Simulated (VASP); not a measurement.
**CaBrCl: single point with PBE+D3(BJ)**

CaBrCl, a slab with vacuum:

```
CELL_PARAMETERS angstrom
3.87972 0.00000 0.00000
-1.93986 3.35994 0.00000
0.00000 0.00000 32.00000
ATOMIC_POSITIONS crystal
Ca 0.00000 0.00000 0.50000
Cl 0.33333 0.66667 0.55142
Br 0.66667 0.33333 0.44858
```

The cell was built by a generator and needn't be a form met in nature.

```
Program                : VASP 6.6.1
Task                   : single point
Functional             : PBE
Dispersion             : D3(BJ)
Potentials or basis    : VASP PAW PBE potentials, release 64 (Ca_sv, Cl, Br)
Cutoff                 : 520 eV
k mesh                 : 6 × 6 × 1
Occupations            : gaussian, width 0.1 eV
Spin                   : no spin polarisation
Dipole correction      : yes
Further INCAR settings : ALGO = Fast; EDIFF = 1e-06; NBANDS = 19
```

```yaml
Largest_force: 1.182 eV/Å
Band_gap_on_the_k_mesh: 4.75 eV, indirect (least direct gap 5.29 eV)
Dispersion_energy_per_atom: -0.181 eV
```

Forces in eV/Å, atoms in the order of the input:
```
Ca   0.000  0.000  1.182
Cl   0.000  0.000 -0.646
Br   0.000  0.000 -0.536
```

Levels at points of the mesh, in eV from the valence-band top:
| k point | band 10 | band 11 | band 12 | band 13 | band 14 | band 15 |
| --- | --- | --- | --- | --- | --- | --- |
| (0.00, 0.00, 0.00) | -0.60 | 0.00 | 0.00 | 5.72 | 6.00 | 6.03 |
| (0.50, 0.00, 0.00) | -0.83 | -0.78 | -0.54 | 4.75 | 7.47 | 7.50 |

It took 89 s on 1 thread of Intel(R) Xeon(R) Platinum 8488C (Sapphire Rapids) (shared host), peak memory 0.53 GiB.

PBE gaps usually lie below the measured ones, often by a third to a half.
